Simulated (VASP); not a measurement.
# Sn8Te7Se (Fm-3m) in VASP: a series of runs

The runs below take Sn8Te7Se through relaxation of cell and atoms, with LDA.

Program: VASP 6.6.1. These are calculated values, not measurements. Logs are shortened: lines on timing, memory, paths and dates and some standing lists are left out, and cuts for length are marked.

## 1. Starting point

Symmetry: Fm-3m, No. 225, cubic system. Conventional cell: a = 12.533 Å, b = 12.533 Å, c = 12.533 Å, α = 90.00°, β = 90.00°, γ = 90.00°. Sn (site symmetry -43m) has 6 Te at 3.13 Å as nearest neighbours. Sn (site symmetry 4mm) has 1 Se at 3.13 Å and 5 Te at 3.13 Å as nearest neighbours. Se (site symmetry m-3m) has 6 Sn at 3.13 Å as nearest neighbours. Around Te (site symmetry mmm) lie 6 Sn at 3.13 Å. Te (site symmetry m-3m) has 6 Sn at 3.13 Å as nearest neighbours.

The cell was built by a generator and needn't be a form met in nature.

## 2. Relaxation of cell and atoms, LDA

The input, INCAR:

```
PREC     = Accurate       # precision mode
ENCUT    = 600            # plane-wave cutoff, eV
EDIFF    = 1E-6           # SCF threshold, eV
ISMEAR   = 0              # smearing method
SIGMA    = 0.03           # smearing width, eV
LREAL    = F              # projectors in reciprocal space
LASPH    = T              # aspherical terms in the spheres
NELM     = 80             # most SCF steps
ALGO     = Normal         # electronic algorithm
ISIF     = 3              # what is computed and relaxed
LWAVE    = F              # write WAVECAR
LCHARG   = F              # write CHGCAR
GGA      = CA             # functional
IBRION   = 2              # ionic algorithm
NSW      = 90             # ionic steps
EDIFFG   = -0.01          # ionic threshold
KPAR     = 4
```

The input, KPOINTS:

```
Automatic mesh
0
Gamma
  6 6 6
```

The input, POSCAR:

```
Sn8Te7Se
1.0
   -6.2664875000      6.2664875000      0.0000000000
   -6.2664875000      0.0000000000      6.2664875000
    0.0000000000      6.2664875000      6.2664875000
Sn Se Te
8 1 7
Direct
    0.0000000000      0.0000000000      0.0000000000
    0.5000000000      0.0000000000      0.0000000000
    0.0000000000      0.5000000000      0.0000000000
    0.0000000000      0.0000000000      0.5000000000
    0.5000000000      0.5000000000      0.0000000000
    0.5000000000      0.0000000000      0.5000000000
    0.0000000000      0.5000000000      0.5000000000
    0.5000000000      0.5000000000      0.5000000000
    0.7500000000      0.7500000000      0.7500000000
    0.2500000000      0.7500000000      0.7500000000
    0.7500000000      0.2500000000      0.7500000000
    0.7500000000      0.7500000000      0.2500000000
    0.2500000000      0.2500000000      0.7500000000
    0.2500000000      0.7500000000      0.2500000000
    0.7500000000      0.2500000000      0.2500000000
    0.2500000000      0.2500000000      0.2500000000
```

Potentials or basis: VASP PAW LDA potentials, release 64 (Sn_d, Se, Te).

On the command line:

```console
$ cat potpaw_LDA.64/Sn_d/POTCAR potpaw_LDA.64/Se/POTCAR potpaw_LDA.64/Te/POTCAR > POTCAR
$ mpirun -np 4 vasp_std > vasp.out
```

OUTCAR:

```text
PREC = Accurate
   ENCUT = 600
   EDIFF = 1E-6
   ISMEAR = 0
   LREAL = F
   LASPH = T
   NELM = 80
   ISIF = 3
   GGA = CA
   IBRION = 2
   NSW = 90
   EDIFFG = -0.01

 ion  position               nearest neighbor table
   1  0.000  0.000  0.000-  10 3.13  11 3.13  12 3.13  13 3.13  14 3.13  15 3.13
   2  0.500  0.000  0.000-   9 3.13  11 3.13  12 3.13  13 3.13  14 3.13  16 3.13
   3  0.000  0.500  0.000-   9 3.13  10 3.13  12 3.13  13 3.13  15 3.13  16 3.13
   4  0.000  0.000  0.500-   9 3.13  10 3.13  11 3.13  14 3.13  15 3.13  16 3.13
   5  0.500  0.500  0.000-   9 3.13  10 3.13  11 3.13  14 3.13  15 3.13  16 3.13
   6  0.500  0.000  0.500-   9 3.13  10 3.13  12 3.13  13 3.13  15 3.13  16 3.13
[... 8 lines left out ...]
  15  0.750  0.250  0.250-   1 3.13   3 3.13   4 3.13   5 3.13   6 3.13   8 3.13
  16  0.250  0.250  0.250-   2 3.13   3 3.13   4 3.13   5 3.13   6 3.13   7 3.13

  LATTYP: Found a face centered cubic cell.
 ALAT       =    12.5329750000

  Lattice vectors:

 A1 = (  -6.2664875000,   6.2664875000,   0.0000000000)
 A2 = (  -6.2664875000,   0.0000000000,   6.2664875000)
 A3 = (   0.0000000000,   6.2664875000,   6.2664875000)

Analysis of symmetry for initial positions (statically):
=====================================================================
 Subroutine PRICEL returns:
 Original cell was already a primitive cell.

 Routine SETGRP: Setting up the symmetry group for a
 face centered cubic supercell.

 Subroutine GETGRP returns: Found 48 space group operations
 (whereof 24 operations were pure point group operations)
 out of a pool of 48 trial point group operations.

The static configuration has the point symmetry T_d .
 The point group associated with its full space group is O_h .

Analysis of symmetry for dynamics (positions and initial velocities):
=====================================================================
 Subroutine PRICEL returns:
 Original cell was already a primitive cell.

 Routine SETGRP: Setting up the symmetry group for a
 face centered cubic supercell.

 Subroutine GETGRP returns: Found 48 space group operations
 (whereof 24 operations were pure point group operations)
 out of a pool of 48 trial point group operations.

The dynamic configuration has the point symmetry T_d .
 The point group associated with its full space group is O_h .

 Subroutine INISYM returns: Found 48 space group operations
 (whereof 24 operations are pure point group operations),
 and found     1 'primitive' translations

----------------------------------------------------------------------------------------

                                     Primitive cell

  volume of cell :     492.1557

  direct lattice vectors                    reciprocal lattice vectors
    -6.266487500  6.266487500  0.000000000    -0.079789515  0.079789515 -0.079789515
    -6.266487500  0.000000000  6.266487500    -0.079789515 -0.079789515  0.079789515
     0.000000000  6.266487500  6.266487500     0.079789515  0.079789515  0.079789515

  length of vectors
     8.862151611  8.862151611  8.862151611     0.138199494  0.138199494  0.138199494

  position of ions in fractional coordinates (direct lattice)
     0.000000000  0.000000000  0.000000000
     0.500000000  0.000000000  0.000000000
     0.000000000  0.500000000  0.000000000
     0.000000000  0.000000000  0.500000000
     0.500000000  0.500000000  0.000000000
     0.500000000  0.000000000  0.500000000
[... 8 lines left out ...]
     0.750000000  0.250000000  0.250000000
     0.250000000  0.250000000  0.250000000

  ion indices of the primitive-cell ions
   primitive index   ion index
                 1           1
                 2           2
                 3           3
                 4           4
                 5           5
                 6           6
[... 8 lines left out ...]
                15          15
                16          16

----------------------------------------------------------------------------------------

 KPOINTS: Automatic mesh

Automatic generation of k-mesh.
 Grid dimensions read from file:
 generate k-points for:    6    6    6

 Generating k-lattice:

  Cartesian coordinates                     Fractional coordinates (reciprocal lattice)
    -0.013298253  0.013298253 -0.013298253     0.166666667  0.000000000  0.000000000
    -0.013298253 -0.013298253  0.013298253     0.000000000  0.166666667  0.000000000
     0.013298253  0.013298253  0.013298253     0.000000000  0.000000000  0.166666667

  Length of vectors
     0.023033249  0.023033249  0.023033249

  Shift w.r.t. Gamma in fractional coordinates (k-lattice)
     0.000000000  0.000000000  0.000000000

 Subroutine IBZKPT returns following result:
 ===========================================

 Found     16 irreducible k-points:

 Following reciprocal coordinates:
            Coordinates               Weight
  0.000000  0.000000  0.000000      1.000000
  0.166667  0.000000  0.000000      8.000000
  0.333333  0.000000  0.000000      8.000000
  0.500000  0.000000  0.000000      4.000000
  0.166667  0.166667  0.000000      6.000000
  0.333333  0.166667  0.000000     24.000000
[... 8 lines left out ...]
 -0.333333  0.333333  0.166667     24.000000
 -0.333333  0.500000  0.166667     12.000000
   k-points           NKPTS =     16   k-points in BZ     NKDIM =     16   number of bands    NBANDS=     96
   number of dos      NEDOS =    301   number of ions     NIONS =     16
   total plane-waves  NPLWV = 373248
   dimension x,y,z NGX =    72 NGY =   72 NGZ =   72
   dimension x,y,z NGXF=   144 NGYF=  144 NGZF=  144
   ions per type =               8   1   7
   NGX,Y,Z   is equivalent  to a cutoff of  13.51, 13.51, 13.51 a.u.
   NGXF,Y,Z  is equivalent  to a cutoff of  27.01, 27.01, 27.01 a.u.
 SYSTEM =  unknown system
   PREC   = accura    normal or accurate (medium, high low for compatibility)
   ISTART =      0    job   : 0-new  1-cont  2-samecut
   ICHARG =      2    charge: 1-file 2-atom 10-const
   ISPIN  =      1    spin polarized calculation?
   LNONCOLLINEAR =      F non collinear calculations
   LSORBIT =      F    spin-orbit coupling
   LASPH  =      T    aspherical Exc in radial PAW
   ENCUT  =  600.0 eV  44.10 Ry    6.64 a.u.  17.70 17.70 17.70*2*pi/ulx,y,z
   NELM   =     80;   NELMIN=  2; NELMDL= -5     # of ELM steps
   EDIFF  = 0.1E-05   stopping-criterion for ELM
   LREAL  =      F    real-space projection
   EDIFFG = -.1E-01   stopping-criterion for IOM
   NSW    =     90    number of steps for IOM
   IBRION =      2    ionic relax: 0-MD 1-quasi-New 2-CG
   NFREE  =      1    steps in history (QN), initial steepest desc. (CG)
   ISIF   =      3    stress and relaxation
   ISYM   =      2    0-nonsym 1-usesym 2-fastsym
   POTIM  = 0.5000    time-step for ionic-motion
   TEBEG  =    0.0;   TEEND  =   0.0 temperature during run
   PSTRESS=    0.0 pullay stress
   NELECT =     160.0000    total number of electrons
   NUPDOWN=      -1.0000    fix difference up-down
   EMIN   =  10.00;   EMAX   =-10.00  energy-range for DOS
   EFERMI =   0.00;   METHOD = LEGACY
   ISMEAR =     0;   SIGMA  =   0.03  broadening in eV -4-tet -1-fermi 0-gaus
   EFERMI_NEDOS =   21; number of points for ismear=-14 and -15
   IALGO  =     38    algorithm
   IMIX   =      4    mixing-type and parameters
     AMIX     =   0.40;   BMIX     =  1.00
     AMIX_MAG =   1.60;   BMIX_MAG =  1.00
  volume/ion in A,a.u.               =      30.76       207.58
  Fermi-wavevector in a.u.,A,eV,Ry     =   1.125677  2.127222 17.240620  1.267150
  Thomas-Fermi vector in A             =   2.262356
   LORBIT       =      0    0 simple, 1 ext, 2 COOP (PROOUT), +10 PAW based schemes
   GGA     = CA    functional components
   LHFCALC =     F    Hartree Fock is set to
   AEXX    =    0.0000 exact exchange contribution
   IVDW    =     0    specifies the selected vdW correction
   LEPSILON=     F    determine dielectric tensor
   LRPA    =     F    only Hartree local field effects (RPA)
 conjugate gradient relaxation of ions
 non-spin polarized calculation
 Gauss-broadening in eV      SIGMA  =   0.03
  energy-cutoff  :      600.00
  volume of cell :      492.16
 maximum number of plane-waves:     16460
   NGX = 35   NGY = 35   NGZ = 35

--------------------------------------- Ionic step        1  -------------------------------------------

 number of electron     159.9999976 magnetization

 Free energy of the ion-electron system (eV)
  ---------------------------------------------------
  ext. energy  EPLUGINS =         0.00000000
  ---------------------------------------------------
  free energy    TOTEN  =       -71.04097312 eV

  energy without entropy =      -71.04082229  energy(sigma->0) =      -71.04089771

------------------------ aborting loop because EDIFF is reached ----------------------------------------

  FORCE on cell =-STRESS in cart. coord.  units (eV):
  Direction    XX          YY          ZZ          XY          YZ          ZX
  --------------------------------------------------------------------------------------
  -------------------------------------------------------------------------------------
  Total       -4.6571363     -4.6571363     -4.6571363      0.0000000     -0.0000000      0.0000000
  in kB      -15.1609706    -15.1609706    -15.1609706      0.0000000     -0.0000000      0.0000000
  external PRESSURE =     -15.1609706 kB  Pullay stress =       0.0000000 kB
[... 335 lines left out ...]
  energy  without entropy=      -71.2073908720  energy(sigma->0) =      -71.20742856

--------------------------------------- Ionic step        8  -------------------------------------------

 number of electron     159.9999998 magnetization

 Free energy of the ion-electron system (eV)
  ---------------------------------------------------
  ext. energy  EPLUGINS =         0.00000000
  ---------------------------------------------------
  free energy    TOTEN  =       -71.20757497 eV

  energy without entropy =      -71.20750236  energy(sigma->0) =      -71.20753867

 E-fermi :   7.0758     XC(G=0):  -9.9017

 val. band max:        7.0342552099   @ k =   0.0000   0.0000   0.0000
 cond. band min:       7.1233689579   @ k =   0.1667   0.1667   0.0000
 fundamental gap:      0.0891137480
 Fermi energy:         7.0758266972

 k-point     1 :       0.0000    0.0000    0.0000
  band No.  band energies     occupation
      1     -14.7904      2.00000
      2     -14.7904      2.00000
      3     -14.7900      2.00000
      4     -14.7789      2.00000
      5     -14.7789      2.00000
      6     -14.7789      2.00000
[... 1509 lines left out ...]
     91       9.6909      0.00000
     92       9.9555      0.00000
 [bands above 92 left out]

------------------------ aborting loop because EDIFF is reached ----------------------------------------

  FORCE on cell =-STRESS in cart. coord.  units (eV):
  Direction    XX          YY          ZZ          XY          YZ          ZX
  --------------------------------------------------------------------------------------
  -------------------------------------------------------------------------------------
  Total       -0.0080415     -0.0080415     -0.0080415     -0.0000000     -0.0000000      0.0000000
  in kB       -0.0270485     -0.0270485     -0.0270485     -0.0000000     -0.0000000      0.0000000
  external PRESSURE =      -0.0270485 kB  Pullay stress =       0.0000000 kB
[... 31 lines left out ...]
  FREE ENERGIE OF THE ION-ELECTRON SYSTEM (eV)
  ---------------------------------------------------
  free  energy   TOTEN  =       -71.2075749739 eV

  energy  without entropy=      -71.2075023618  energy(sigma->0) =      -71.20753867

 reached required accuracy - stopping structural energy minimisation
```

Run time: 31 min. Hardware: 4 MPI ranks of Intel Xeon Platinum 8488C (Sapphire Rapids), shared host; peak memory 1.1 GiB.

What came out:

- Free energy: -71.2076 eV
- Relaxed volume: 29.77 Å³/atom
- Relaxed cell: a = 8.766 Å, b = 8.766 Å, c = 8.766 Å, α = 60.00°, β = 60.00°, γ = 60.00°
- Space group after relaxing (to 0.05 Å): Fm-3m (No. 225)
- Energy gained by relaxing: 10.4 meV/atom
- Ionic steps: 8
- Pressure after relaxing: 0.0 GPa
- Band gap on the k mesh: 0.09 eV, indirect (least direct gap 0.16 eV)

Step by step:
| step | energy change (eV) | largest force (eV/Å) | pressure (GPa) | volume (Å³) |
| --- | --- | --- | --- | --- |
| 1 | 0.0000 | 0.3936 | -1.52 | 492.16 |
| 2 | -0.1050 | 0.3294 | 0.56 | 471.71 |
| 3 | -0.1070 | 0.3385 | 0.31 | 474.04 |
| 4 | -0.1401 | 0.2237 | 0.22 | 474.57 |
| 5 | -0.1664 | 0.0024 | 0.08 | 475.62 |
| 6 | -0.1664 | 0.0045 | 0.07 | 475.65 |
| 7 | -0.1665 | 0.0012 | -0.06 | 476.89 |
| 8 | -0.1666 | 0.0018 | 0.00 | 476.33 |

Final structure:
```
Sn Se Te
1.0
    -6.19858    6.19858    0.00000
    -6.19858    0.00000    6.19858
     0.00000    6.19858    6.19858
Sn Se Te
8 1 7
Direct
  0.00000 0.00000 0.00000
  0.50596 0.99404 0.99404
  0.99404 0.50596 0.99404
  0.99404 0.99404 0.50596
  0.50596 0.50596 0.99404
  0.50596 0.99404 0.50596
  0.99404 0.50596 0.50596
  0.50000 0.50000 0.50000
  0.75000 0.75000 0.75000
  0.25000 0.75000 0.75000
  0.75000 0.25000 0.75000
  0.75000 0.75000 0.25000
  0.25000 0.25000 0.75000
  0.25000 0.75000 0.25000
  0.75000 0.25000 0.25000
  0.25000 0.25000 0.25000
```

Levels at points of the mesh, in eV from the valence-band top:
```
           k point  band 78  band 79  band 80  band 81  band 82  band 83
(0.00, 0.00, 0.00)     0.00     0.00     0.00     0.16     0.16     0.16
(0.50, 0.00, 0.00)    -2.01    -1.06    -0.93     1.58     1.58     1.63
(0.50, 0.50, 0.00)    -1.00    -0.92    -0.75     0.67     0.86     0.86
```

Caveat: spin-orbit coupling is left out, which moves the levels of the heavy elements.

## 3. Relaxation of cell and atoms, LDA

This run uses another cell than the first one, of 29.77 Å³/atom, 0.968 times its volume.

INCAR: that of step 2 with these lines changed.

```diff
@@ -2,3 +2,3 @@
 ENCUT    = 600            # plane-wave cutoff, eV
-EDIFF    = 1E-6           # SCF threshold, eV
+EDIFF    = 1E-7           # SCF threshold, eV
 ISMEAR   = 0              # smearing method
@@ -15,3 +15,3 @@
 NSW      = 90             # ionic steps
-EDIFFG   = -0.01          # ionic threshold
+EDIFFG   = -0.005         # ionic threshold
 KPAR     = 4
```

KPOINTS is that of step 2.

The input, POSCAR:

```
Sn8Te7Se                                
1.0
   -6.1985813239      6.1985813239      0.0000000000
   -6.1985813239     -0.0000000000      6.1985813239
    0.0000000000      6.1985813239      6.1985813239
  Sn              Se              Te            
     8     1     7
Direct
     0.0000000000000000    0.0000000000000000    1.0000000000000000
     0.5059593058859947    0.9940406941140053    0.9940406941140053
     0.9940406941140053    0.5059593058859947    0.9940406941140053
     0.9940406941140053    0.9940406941140053    0.5059593058859947
     0.5059593058859947    0.5059593058859947    0.9940406941140053
     0.5059593058859947    0.9940406941140053    0.5059593058859947
     0.9940406941140053    0.5059593058859947    0.5059593058859947
     0.5000000000000000    0.5000000000000000    0.5000000000000000
     0.7500000000000000    0.7500000000000000    0.7500000000000000
     0.2500000000000000    0.7500000000000000    0.7500000000000000
     0.7500000000000000    0.2500000000000000    0.7500000000000000
     0.7500000000000000    0.7500000000000000    0.2500000000000000
     0.2500000000000000    0.2500000000000000    0.7500000000000000
     0.2500000000000000    0.7500000000000000    0.2500000000000000
     0.7500000000000000    0.2500000000000000    0.2500000000000000
     0.2500000000000000    0.2500000000000000    0.2500000000000000
```

Potentials or basis: VASP PAW LDA potentials, release 64 (Sn_d, Se, Te).

On the command line:

```console
$ cat potpaw_LDA.64/Sn_d/POTCAR potpaw_LDA.64/Se/POTCAR potpaw_LDA.64/Te/POTCAR > POTCAR
$ mpirun -np 4 vasp_std > vasp.out
```

It took 5.4 min on 4 MPI ranks of Intel Xeon Platinum 8488C (Sapphire Rapids), shared host; peak memory 0.94 GiB.

It converged, with:

- Free energy: -71.2067 eV
- Pressure after relaxing: 0.0 GPa
- Band gap on the k mesh: 0.09 eV, indirect (least direct gap 0.16 eV)

Final structure:
```yaml
crystal:
  lattice:
    - [-6.19858, 6.19858, 0.00000]
    - [-6.19858, 0.00000, 6.19858]
    - [0.00000, 6.19858, 6.19858]
  atoms:
    - { symbol: Sn, position: [0.00000, 0.00000, 0.00000] }
    - { symbol: Sn, position: [0.50596, 0.99404, 0.99404] }
    - { symbol: Sn, position: [0.99404, 0.50596, 0.99404] }
    - { symbol: Sn, position: [0.99404, 0.99404, 0.50596] }
    - { symbol: Sn, position: [0.50596, 0.50596, 0.99404] }
    - { symbol: Sn, position: [0.50596, 0.99404, 0.50596] }
    - { symbol: Sn, position: [0.99404, 0.50596, 0.50596] }
    - { symbol: Sn, position: [0.50000, 0.50000, 0.50000] }
    - { symbol: Se, position: [0.75000, 0.75000, 0.75000] }
    - { symbol: Te, position: [0.25000, 0.75000, 0.75000] }
    - { symbol: Te, position: [0.75000, 0.25000, 0.75000] }
    - { symbol: Te, position: [0.75000, 0.75000, 0.25000] }
    - { symbol: Te, position: [0.25000, 0.25000, 0.75000] }
    - { symbol: Te, position: [0.25000, 0.75000, 0.25000] }
    - { symbol: Te, position: [0.75000, 0.25000, 0.25000] }
    - { symbol: Te, position: [0.25000, 0.25000, 0.25000] }
```

Levels at points of the mesh, in eV from the valence-band top:
```csv
k point,band 76,band 77,band 78,band 79,band 80,band 81,band 82,band 83,band 84,band 85
"(0.00, 0.00, 0.00)",-1.84,-0.40,0.00,0.00,0.00,0.16,0.16,0.16,0.23,0.32
"(0.50, 0.00, 0.00)",-2.22,-2.01,-2.01,-1.06,-0.93,1.58,1.58,1.63,1.63,1.63
"(0.50, 0.50, 0.00)",-1.06,-1.01,-1.00,-0.92,-0.75,0.67,0.86,0.86,0.88,0.94
```

Caveat: the relaxation stopped at its first step, so nothing moved; spin-orbit coupling is left out, which moves the levels of the heavy elements. A k mesh can miss the band edges.
